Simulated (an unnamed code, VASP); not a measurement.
# Ru (generalised stacking fault on (001) of Ru (basal plane)) in two plane-wave programs, part 2 of 2

Aim: how closely do two programs agree when they are given the same cell, functional and k mesh? Of the first pair: The structure shown is the start of the unnamed-code relaxation below; VASP solves that cell, so the two are compared at the walk's first step.

VASP 6.6.1 and the unnamed code.

So far. Step 3 (VASP: single point, PBE, start cell, pair 1): The run ends at a pressure of 2.26 GPa, with forces up to 0.82 eV/Å.

### Step 6. VASP: single point, PBE, relaxed atoms in a fixed cell, pair 2

Level of this step: PBE; plane waves and PAW (Ru_pv) (VASP).

The same cell, functional, mesh and smearing now go to VASP, with its own data sets.

Input file INCAR:

```
SYSTEM = Ru
PREC = Accurate
ENCUT = 400
EDIFF = 1E-06
NELM = 120
ISMEAR = -1
SIGMA = 0.1
LREAL = .FALSE.
ALGO = Normal
GGA = PE
NBANDS = 104
LASPH = .TRUE.
LORBIT = 11
LWAVE = .FALSE.
LCHARG = .FALSE.
ISIF = 2
GGA_COMPAT = .FALSE.
KPAR = 2
```

Input file POSCAR:

```
Ru
1.0
    2.7150000000      0.0000000000      0.0000000000
   -1.3575000000      2.3512590000      0.0000000000
    0.4072510000     -0.2351280000     25.6800000000
Ru
12
Direct
    0.3053400000      0.6946600000      0.2798100000
    0.9637750000      0.0362250000      0.3621500000
    0.2888200000      0.7111800000      0.4451000000
    0.9471200000      0.0528800000      0.5287200000
    0.2721500000      0.7278500000      0.6118700000
    0.9305100000      0.0694900000      0.6948300000
    0.2555400000      0.7444600000      0.7779100000
    0.9139000000      0.0861000000      0.8608700000
    0.2389300000      0.7610700000      0.9440200000
    0.8972300000      0.1027700000      0.0276400000
    0.2222750000      0.7777250000      0.1105900000
    0.8807100000      0.1192900000      0.1929300000
```

Input file KPOINTS:

```
Automatic mesh
0
Gamma
11 11 1
0 0 0
```

PAW data sets: Ru_pv (PBE family, release 64).

The run is started by

```
$ mpirun -np 2 vasp_std
```

Numbers of over 12 decimals in the logs are rounded to 6 here.

The log of the run:

```text
[... set-up lines as in an earlier step ...]
 entering main loop
       N       E                     dE             d eps       ncg     rms          rms(c)
DAV:   1     0.196768568859E+04    0.19677E+04   -0.86320E+04  7624   0.150E+03
DAV:   2    -0.326945597888E+02   -0.20004E+04   -0.19294E+04  7752   0.520E+02
DAV:   3    -0.115685599624E+03   -0.82991E+02   -0.77432E+02  8664   0.105E+02
DAV:   4    -0.118332862403E+03   -0.26473E+01   -0.25838E+01  8424   0.146E+01
[...]
DAV:  20    -0.110682374378E+03    0.29475E-05   -0.31824E-06  5432   0.133E-02    0.227E-02
DAV:  21    -0.110682372594E+03    0.17835E-05   -0.23172E-06  5320   0.797E-03    0.115E-02
DAV:  22    -0.110682372373E+03    0.22073E-06   -0.37049E-07  4496   0.394E-03
   1 F= -.11068237E+03 E0= -.11050319E+03  d E =-.358360E+00
```

Parts of OUTCAR (step 6):

```text
  Total        1.2107626      1.7285299      4.0621906      0.4483997      0.5794579     -1.0036508
  in kB       11.8332562     16.8935977     39.7013756      4.3823852      5.6632681     -9.8090711
  external PRESSURE =      22.8094098 kB  Pullay stress =       0.0000000 kB

 POSITION                                       TOTAL-FORCE (eV/Angst)
 -----------------------------------------------------------------------------------
     -0.00005      1.56753      7.18552        -0.583625      0.336956     -0.018985
      2.71496      0.00002      9.30001         0.077029     -0.044473      0.027892
     -0.00001      1.56751     11.43017         0.001715     -0.000990      0.020948
      2.71497      0.00002     13.57753        -0.026023      0.015025     -0.017148
      0.00002      1.56750     15.71282         0.006361     -0.003672     -0.050973
      2.71497      0.00001     17.84323        -0.017935      0.010355     -0.020801
     -0.00001      1.56751     19.97673         0.017935     -0.010355      0.020801
      2.71495      0.00003     22.10714        -0.006361      0.003672      0.050973
     -0.00000      1.56751     24.24243         0.026023     -0.015025      0.017148
      2.30773      0.23514      0.70980        -0.001715      0.000990     -0.020948
     -0.40725      1.80263      2.83995        -0.077029      0.044473     -0.027892
      2.30776      0.23512      4.95444         0.583625     -0.336956      0.018985
 -----------------------------------------------------------------------------------
    total drift:                                0.000016     -0.000009     -0.000073

  FREE ENERGIE OF THE ION-ELECTRON SYSTEM (eV)
  ---------------------------------------------------
  free  energy   TOTEN  =      -110.6823723734 eV

  energy  without entropy=     -110.3240126363  energy(sigma->0) =     -110.50319250

[... 1 part as in an earlier step ...]

[... 2 further parts left out ...]
[key lines of the parts left out:]
E-fermi :  12.7003
```

The run ends at a pressure of 2.28 GPa, with forces up to 0.67 eV/Å.

### Step 7. Differences

What differs besides the data sets and the points named for the pairs above, as far as they apply: the data sets hold 192 valence electrons in the unnamed code (on its default PAW (the set named soft_2) files) and 168 in VASP. Total energies have different zeros and are not compared.

Forces on 7 of the 12 atoms, those with the largest forces and the largest differences (eV/Å; atoms numbered as in POSCAR):

```
atom        unnamed x, y, z           VASP x, y, z
 Ru1  -0.585, 0.338, -0.012  -0.584, 0.337, -0.019
 Ru2   0.077, -0.045, 0.024   0.077, -0.044, 0.028
 Ru4  -0.026, 0.015, -0.017  -0.026, 0.015, -0.017
 Ru5  0.006, -0.004, -0.050  0.006, -0.004, -0.051
 Ru8   -0.006, 0.004, 0.050   -0.006, 0.004, 0.051
Ru11  -0.077, 0.045, -0.024  -0.077, 0.044, -0.028
Ru12   0.585, -0.338, 0.012   0.584, -0.337, 0.019
```

The forces differ by 1.9 meV/Å r.m.s., which is 1.2 % of the r.m.s. force of 0.161 eV/Å (both taken over all components).

### Step 8. The unnamed code: relaxation, PBE

The two programs are compared at the cell with which this relaxation starts, whose forces are those of its first step.

The structure compared here is the start of the unnamed-code relaxation; VASP solves that cell, so the two are compared at the walk's first step.

Input file input.yaml:

```yaml
crystal:
  lattice:
    - [2.715, 0.0, 0.0]
    - [-1.3575, 2.35126, 0.0]
    - [0.67875, -0.39188, 25.68]
  atoms:
    - { symbol: Ru, position: [0.28658, 0.71342, 0.28056] }
    - { symbol: Ru, position: [0.9394, 0.0606, 0.36362] }
    - { symbol: Ru, position: [0.25894, 0.74106, 0.44639] }
    - { symbol: Ru, position: [0.9118, 0.0882, 0.52919] }
    - { symbol: Ru, position: [0.23134, 0.76866, 0.61193] }
    - { symbol: Ru, position: [0.8842, 0.1158, 0.69486] }
    - { symbol: Ru, position: [0.20368, 0.79632, 0.77788] }
    - { symbol: Ru, position: [0.85654, 0.14346, 0.86081] }
    - { symbol: Ru, position: [0.17608, 0.82392, 0.94355] }
    - { symbol: Ru, position: [0.82894, 0.17106, 0.02635] }
    - { symbol: Ru, position: [0.14848, 0.85152, 0.10912] }
    - { symbol: Ru, position: [0.8013, 0.1987, 0.19218] }
kpoints:
  mp_grid: { grid: [11, 11, 1] }
hamiltonian:
  xc: pbe
scf:
  occupations: { method: fermi_dirac, width: 0.1 }
output:
  forces: true
relax:
  f_tol: 0.05
  max_steps: 120
  constraints: [{ sites: [0, 1, 2, 3, 4, 5, 6, 7, 8, 9, 10, 11], fix: xy }]
```

The run is started by

```
$ dft run input.yaml --threads 6 --pin off --max-ram 102400MiB --backend cuda --events-out ev --progress --plain --runs-dir out
```

The log of the run:

```text
[...]
GPU FFT provider: cuFFT
GPU libraries: cuBLAS 13.8.2, cuFFT 12.4.0, cuSOLVER 12.3.4
Crystal: 12 atoms, lattice volume = 163.933 Å³
Basis set: ecut = 420 eV, 3241 PW (Γ), exchange–correlation on 40×40×360 points (8 copies of the dense FFT grid, shifted against one another)
Bands: 116, of which v1, the nominal top of the filled ones, is band 96 counted from 1 (95 counted from 0)
[...]
- { symbol: Ru, position: [0.231352, 0.768648, 0.611855] }
    - { symbol: Ru, position: [0.884214, 0.115786, 0.694776] }
    - { symbol: Ru, position: [0.203666, 0.796334, 0.777964] }
    - { symbol: Ru, position: [0.856528, 0.143472, 0.860885] }
    - { symbol: Ru, position: [0.176040, 0.823960, 0.943790] }
    - { symbol: Ru, position: [0.828792, 0.171208, 0.027237] }
    - { symbol: Ru, position: [0.148354, 0.851646, 0.109873] }
    - { symbol: Ru, position: [0.801354, 0.198646, 0.191854] }
[key lines of the parts left out:]
SCF converged after 7 iterations
Free energy (F): -70544.026549 eV
Fermi energy:    23.328478 eV
```

The job ended after 5 s (1 × NVIDIA H100 80GB HBM3 with 6 threads of AMD EPYC 7R13 (Zen 3), shared host; peak memory 1.1 GiB).

### Step 9. VASP: single point, PBE, start cell, pair 3

The same cell, functional, mesh and smearing now go to VASP, with its own data sets.

INCAR is that of step 6.

Input file POSCAR:

```
Ru
1.0
    2.7150000000      0.0000000000      0.0000000000
   -1.3575000000      2.3512600000      0.0000000000
    0.6787500000     -0.3918800000     25.6800000000
Ru
12
Direct
    0.2865721235      0.7134242201      0.2805607477
    0.9393945940      0.0606017496      0.3636214954
    0.2589338249      0.7410625187      0.4463901870
    0.9117941120      0.0882022316      0.5291900312
    0.2313378860      0.7686584575      0.6119314642
    0.8841824230      0.1158139206      0.6948598132
    0.2036794679      0.7963168757      0.7778816200
    0.8565240048      0.1434723388      0.8608099688
    0.1760677789      0.8239285647      0.9435514019
    0.8289280660      0.1710682776      0.0263512462
    0.1484672969      0.8515290467      0.1091199378
    0.8012897674      0.1987065762      0.1921806854
```

KPOINTS is that of step 6.

The run is started by

```
$ mpirun -np 2 vasp_std
```

The log of the run:

```text
[... set-up lines as in an earlier step ...]
 entering main loop
       N       E                     dE             d eps       ncg     rms          rms(c)
DAV:   1     0.197155140317E+04    0.19716E+04   -0.86592E+04  7680   0.150E+03
DAV:   2    -0.319288870627E+02   -0.20035E+04   -0.19319E+04  7752   0.520E+02
DAV:   3    -0.115847753663E+03   -0.83919E+02   -0.78031E+02  8640   0.106E+02
DAV:   4    -0.118412044459E+03   -0.25643E+01   -0.25205E+01  8304   0.148E+01
[...]
DAV:  38    -0.110552493877E+03    0.38947E-05   -0.15816E-06  4928   0.907E-03    0.344E-01
DAV:  39    -0.110552490769E+03    0.31077E-05   -0.18870E-06  5424   0.941E-03    0.363E-01
DAV:  40    -0.110552490730E+03    0.39425E-07   -0.45459E-07  4096   0.379E-03
   1 F= -.11055249E+03 E0= -.11037789E+03  d E =-.349210E+00
```

Hardware: 2 MPI ranks of AMD EPYC 9R45 (Zen 5), shared host.

OUTCAR, selected parts (step 9):

```text
  Total        1.2836557      1.9246966      4.9873457      0.5551564     -0.1131104      0.1959118
  in kB       12.5456635     18.8108036     48.7432566      5.4257581     -1.1054721      1.9147220
  external PRESSURE =      26.6999079 kB  Pullay stress =       0.0000000 kB

 POSITION                                       TOTAL-FORCE (eV/Angst)
 -----------------------------------------------------------------------------------
      0.00000      1.56750      7.20480        -0.211026      0.121836      0.282499
      2.71500     -0.00001      9.33780         0.134341     -0.077562     -0.207668
      0.00000      1.56750     11.46330        -0.000816      0.000471     -0.190888
      2.71497      0.00001     13.58960        -0.033353      0.019256      0.061390
     -0.00002      1.56751     15.71440         0.015106     -0.008721      0.070430
      2.71497      0.00001     17.84400        -0.028798      0.016627     -0.003121
     -0.00002      1.56751     19.97600         0.028798     -0.016627      0.003121
      2.71497      0.00001     22.10560        -0.015106      0.008721     -0.070430
     -0.00002      1.56751     24.23040         0.033353     -0.019256     -0.061390
      2.03620      0.39190      0.67670         0.000816     -0.000471      0.190888
     -0.67880      1.95940      2.80220        -0.134341      0.077562      0.207668
      2.03620      0.39190      4.93520         0.211026     -0.121836     -0.282499
 -----------------------------------------------------------------------------------
    total drift:                                0.010088      0.049741     -0.000184

  FREE ENERGIE OF THE ION-ELECTRON SYSTEM (eV)
  ---------------------------------------------------
  free  energy   TOTEN  =      -110.5524907297 eV

  energy  without entropy=     -110.2032806216  energy(sigma->0) =     -110.37788568

[... 1 part as in an earlier step ...]

[... 2 further parts left out ...]
[key lines of the parts left out:]
E-fermi :  12.7113
```

The run ends at a pressure of 2.67 GPa, with forces up to 0.37 eV/Å.

### Step 10. Comparison

What differs besides the data sets and the points named for the pairs above, as far as they apply: the data sets hold 192 valence electrons in the unnamed code (on its default PAW (the set named soft_2) files) and 168 in VASP. Total energies have different zeros and are not compared.

Forces on 7 of the 12 atoms, those with the largest forces and the largest differences (eV/Å; atoms numbered as in POSCAR):

```
atom        unnamed x, y, z           VASP x, y, z
 Ru1   -0.212, 0.122, 0.285   -0.211, 0.122, 0.282
 Ru2  0.135, -0.078, -0.208  0.134, -0.078, -0.208
 Ru3  -0.001, 0.001, -0.193  -0.001, 0.000, -0.191
 Ru8  -0.015, 0.009, -0.071  -0.015, 0.009, -0.070
Ru10   0.001, -0.001, 0.193    0.001, 0.000, 0.191
Ru11   -0.135, 0.078, 0.208   -0.134, 0.078, 0.208
Ru12  0.212, -0.122, -0.285  0.211, -0.122, -0.282
```

The forces differ by 0.8 meV/Å r.m.s., which is 0.7 % of the r.m.s. force of 0.119 eV/Å (both taken over all components). VASP's last cycles still show a density residual of 4e-02, so its state may not be settled.

### Step 11. Outcome

```json
{"r.m.s. force difference (single point, PBE, start cell, pair 1)": "0.3 meV/Å", "r.m.s. force difference (single point, PBE, relaxed atoms in a fixed cell, pair 2)": "1.9 meV/Å", "r.m.s. force difference (single point, PBE, start cell, pair 3)": "0.81 meV/Å"}
```

What this shows: The r.m.s. force difference is 1.9 meV/Å (single point, PBE, relaxed atoms in a fixed cell, pair 2), within the 12 meV/Å picked in this series as the mark of a large difference. The data sets hold unlike numbers of valence electrons (192 in the unnamed code and 168 in VASP), so part of the differences may come from the potentials. 2 further pairs of this series are not shown here. Such differences can come from data sets, numerical settings and the points named under the comparisons, not from the functional's error against experiment.

[Lines on the potential files, build, host, timing and source positions are cut from VASP's logs without a mark.]

[Logs are printed without paths, hosts, clocks, repeated set-up lines and the standing remarks that a program may print on its own settings, such as how far it seeks lower states.]

[Hosts, paths, dates, database ids (printed as entryN), source tags and the programs' standing remarks are cut or masked in the printed files.]

[VASP runs that did not converge can be left out without a line of their own.]
